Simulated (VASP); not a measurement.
Calculation: PBEsol GGA, VASP's PBE PAW potentials (set 64) (plane waves; VASP).

A VASP calculation is set up with these files.

KPOINTS:
```
Automatic mesh
0
gamma
  3 3 3
0.5 0.5 0.5
```

INCAR:
```
# general
SYSTEM  = CdIn2O4
PREC    = Accurate
ENCUT   = 160   # plane-wave cut-off (eV)
LREAL   = Auto   # projection in real space or not
LASPH   = .TRUE.

# electronic loop
EDIFF   = 1E-6   # SCF stop (eV)
NELM    = 100   # most electronic steps
ALGO    = Normal   # blocked Davidson
LMAXMIX = 4   # l cut-off of mixed one-centre charges

# smearing
ISMEAR  = 0
SIGMA   = 0.01

# functional
GGA     = PS   # PBEsol

# ions
ISIF    = 2   # forces and stress, cell fixed

# output
LWAVE   = .FALSE.
LCHARG  = .FALSE.
```

**POSCAR**
```
CdIn2O4
1.0
  0.0000000000   4.6912520000   4.6912520000
  4.6912520000   0.0000000000   4.6912520000
  4.6912520000   4.6912520000   0.0000000000
Cd In O
2 4 8
Cartesian
  2.3456260000   2.3456260000   2.3456260000
  0.0000000000   0.0000000000   0.0000000000
  5.8640650000   3.5184390000   3.5184390000
  3.5184390000   3.5184390000   5.8640650000
  3.5184390000   5.8640650000   3.5184390000
  5.8640650000   5.8640650000   5.8640650000
  8.0853728220   8.0853728220   8.0853728220
  3.6427571780   5.7397468220   5.7397468220
  5.9883831780   5.9883831780   8.0853728220
  5.7397468220   3.6427571780   5.7397468220
  8.0853728220   5.9883831780   5.9883831780
  3.6427571780   3.6427571780   3.6427571780
  5.9883831780   8.0853728220   5.9883831780
  5.7397468220   5.7397468220   3.6427571780
```

POTCAR, in this order: Cd In_d O (PBE.64 set). Program: vasp_std.

The run wrote:

OSZICAR:
```
       N       E                     dE             d eps       ncg     rms          rms(c)
DAV:   1     0.628329585957E+03    0.62833E+03   -0.33998E+04   954   0.766E+02
DAV:   2    -0.312166943071E+02   -0.65955E+03   -0.63954E+03   994   0.278E+02
DAV:   3    -0.793749061612E+02   -0.48158E+02   -0.47539E+02  1014   0.813E+01
DAV:   4    -0.802834323096E+02   -0.90853E+00   -0.90377E+00   992   0.109E+01
DAV:   5    -0.803061394113E+02   -0.22707E-01   -0.22686E-01  1040   0.153E+00    0.621E+01
DAV:   6    -0.639401417248E+02    0.16366E+02   -0.25644E+01   942   0.270E+01    0.239E+01
DAV:   7    -0.615241043679E+02    0.24160E+01   -0.57612E+00  1056   0.145E+01    0.735E+00
DAV:   8    -0.614551524195E+02    0.68952E-01   -0.39390E-01  1012   0.315E+00    0.335E+00
DAV:   9    -0.614484757259E+02    0.66767E-02   -0.78752E-02   980   0.142E+00    0.716E-01
DAV:  10    -0.614484671333E+02    0.85927E-05   -0.33528E-03  1000   0.278E-01    0.221E-01
DAV:  11    -0.614484947722E+02   -0.27639E-04   -0.23641E-04   986   0.961E-02    0.701E-02
DAV:  12    -0.614485122574E+02   -0.17485E-04   -0.67930E-05   984   0.418E-02    0.209E-02
DAV:  13    -0.614485090221E+02    0.32352E-05   -0.10246E-05  1024   0.195E-02    0.897E-03
DAV:  14    -0.614485086749E+02    0.34729E-06   -0.10279E-06   626   0.357E-03
   1 F= -.61448509E+02 E0= -.61448509E+02  d E =-.328716E-26
```

File OUTCAR:
```
------------------------ aborting loop because EDIFF is reached ----------------------------------------
  FORCE on cell =-STRESS in cart. coord.  units (eV):
  Direction    XX          YY          ZZ          XY          YZ          ZX
  --------------------------------------------------------------------------------------
  Total     -484.3249379   -484.3249379   -484.3249379     -0.0000000     -0.0000000      0.0000000
  in kB    -3757.9511512  -3757.9511512  -3757.9511512     -0.0000000     -0.0000000      0.0000000
  external PRESSURE =   -3757.9511512 kB  Pullay stress =       0.0000000 kB
  volume of cell :      206.49
      direct lattice vectors                 reciprocal lattice vectors
     0.000000000  4.691252000  4.691252000    -0.106581356  0.106581356  0.106581356
     4.691252000  0.000000000  4.691252000     0.106581356 -0.106581356  0.106581356
     4.691252000  4.691252000  0.000000000     0.106581356  0.106581356 -0.106581356
 POSITION                                       TOTAL-FORCE (eV/Angst)
 -----------------------------------------------------------------------------------
      2.34563      2.34563      2.34563        -0.000000     -0.000000      0.000000
      0.00000      0.00000      0.00000        -0.000000     -0.000000     -0.000000
      5.86407      3.51844      3.51844        -0.000000     -0.000000      0.000000
      3.51844      3.51844      5.86407        -0.000000     -0.000000     -0.000000
      3.51844      5.86407      3.51844        -0.000000     -0.000000      0.000000
      5.86407      5.86407      5.86407        -0.000000     -0.000000     -0.000000
      8.08537      8.08537      8.08537         0.296575      0.296575      0.296575
      3.64276      5.73975      5.73975        -0.296575      0.296575      0.296575
      5.98838      5.98838      8.08537        -0.296575     -0.296575      0.296575
      5.73975      3.64276      5.73975         0.296575     -0.296575      0.296575
      8.08537      5.98838      5.98838         0.296575     -0.296575     -0.296575
      3.64276      3.64276      3.64276        -0.296575     -0.296575     -0.296575
      5.98838      8.08537      5.98838        -0.296575      0.296575     -0.296575
      5.73975      5.73975      3.64276         0.296575      0.296575     -0.296575
 -----------------------------------------------------------------------------------
    total drift:                                0.000000      0.000000      0.000000
  FREE ENERGIE OF THE ION-ELECTRON SYSTEM (eV)
  ---------------------------------------------------
  free  energy   TOTEN  =       -61.4485086749 eV

  energy  without entropy=      -61.4485086749  energy(sigma->0) =      -61.44850867
```
(Selected blocks of OUTCAR.)

### OUTCAR
```
 val. band max:        3.2674817616   @ k =   0.5000   0.5000   0.5000

 cond. band min:       3.8480897082   @ k =   0.1667   0.1667   0.1667


 Fermi energy:         3.3404197815

 k-point     1 :       0.1667    0.1667    0.1667
  band No.  band energies     occupation
      1     -16.5688      2.00000
      2     -16.1147      2.00000
      3     -16.0830      2.00000
      4     -16.0830      2.00000
      5     -15.9755      2.00000
      6     -15.9266      2.00000
      7     -15.9142      2.00000
      8     -15.9142      2.00000
      9      -9.8077      2.00000
     10      -9.8077      2.00000
     11      -9.7900      2.00000
     12      -9.5022      2.00000
     13      -9.5022      2.00000
     14      -9.4825      2.00000
     15      -9.4713      2.00000
     16      -9.4587      2.00000
     17      -9.4587      2.00000
     18      -9.4085      2.00000
     19      -9.4085      2.00000
     20      -9.1924      2.00000
     21      -9.1663      2.00000
     22      -9.1663      2.00000
     23      -9.0498      2.00000
     24      -9.0498      2.00000
     25      -9.0062      2.00000
     26      -8.9570      2.00000
     27      -8.9570      2.00000
     28      -8.8873      2.00000
     29      -4.8186      2.00000
     30      -4.6791      2.00000
     31      -4.6791      2.00000
     32      -4.5562      2.00000
     33      -4.5562      2.00000
     34      -4.4763      2.00000
     35      -4.4763      2.00000
     36      -4.4598      2.00000
     37      -4.3513      2.00000
     38      -4.3513      2.00000
     39      -2.0839      2.00000
     40      -1.8391      2.00000
     41      -1.7471      2.00000
     42      -1.7471      2.00000
     43      -1.5372      2.00000
     44      -0.4115      2.00000
     45      -0.4115      2.00000
     46       0.3292      2.00000
     47       0.6130      2.00000
     48       0.6130      2.00000
     49       1.1465      2.00000
     50       1.1465      2.00000
     51       1.2261      2.00000
...
```

At this cut-off the stress carries a Pulay error, which pulls relaxed volumes low. Unless said otherwise, spin-orbit coupling is left out, though it shifts the bands of the heavy elements here.

The structure comes from a computed database's CdIn2O4 entry; how it stands against other phases isn't given here. The cell was not relaxed at this level. The run is one of a series of settings (ENCUT = 160 against the base run), some of them coarse on purpose.
